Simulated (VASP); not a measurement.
Method: PBEsol GGA, VASP's PBE PAW potentials (set 64) (plane waves; VASP 6.6.1). For the alloy's cell: Numerical set-up: 400 eV cut-off, 7×7×2 Γ-centred mesh, tetrahedra with Blöchl corrections, potentials Zn Te S.

```json
[
 {"end member": "ZnS (zinc blende)", "E (eV/atom)": "-3.7936", "V (Å³/atom)": "19.20", "gap (eV)": "2.09"},
 {"end member": "ZnTe (zinc blende)", "E (eV/atom)": "-2.9576", "V (Å³/atom)": "27.88", "gap (eV)": "1.24"}
]
```

An ordered cell with a fraction 0.75 of the second end member relaxes to

Space group R3m, hexagonal axes (No. 160); a = 4.176 Å, b = 4.176 Å, c = 40.753 Å, α = 90.00°, β = 90.00°, γ = 120.00°

| atom | site | symmetry | x | y | z |
|---|---|---|---|---|---|
| Zn | 3a | 3m | 0.0000 | 0.0000 | 0.0061 |
| Zn | 3a | 3m | 0.0000 | 0.0000 | 0.2520 |
| Zn | 3a | 3m | 0.0000 | 0.0000 | 0.4982 |
| Zn | 3a | 3m | 0.0000 | 0.0000 | 0.7440 |
| Te | 3a | 3m | 0.0000 | 0.0000 | 0.3160 |
| Te | 3a | 3m | 0.0000 | 0.0000 | 0.5622 |
| Te | 3a | 3m | 0.0000 | 0.0000 | 0.8085 |
| S | 3a | 3m | 0.0000 | 0.0000 | 0.0629 |
(The calculation used a cell of 8 atoms; values per cell refer to that cell.)

Unless said otherwise, spin-orbit coupling is left out, though it shifts the bands of the heavy elements here.

Problem. Estimate the mixing energy, the deviation from a linear volume and the gap.

Solution. Its energy is -3.1119 eV/atom, so the mixing energy is 55 meV/atom. The volume of 25.65 Å³/atom lies -0.3 % from the linear mean. The gap is 0.45 eV against a linear mean of 1.46 eV, a bowing parameter of 5.4 eV for this ordering.
